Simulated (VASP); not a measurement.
Method: r2SCAN meta-GGA, VASP's PBE PAW potentials (set 64) (plane waves; VASP).

Gaps are without spin-orbit coupling.

Problem. Order these relaxed crystals by band gap, smallest first: GeO2, P4_2/mnm (136); AgBr, Fm-3m (225); CaF2, Fm-3m (225); Li3N, P6/mmm (191).

Solution. AgBr, Fm-3m (225) (1.24 eV), Li3N, P6/mmm (191) (1.54 eV), GeO2, P4_2/mnm (136) (2.40 eV), CaF2, Fm-3m (225) (7.97 eV)
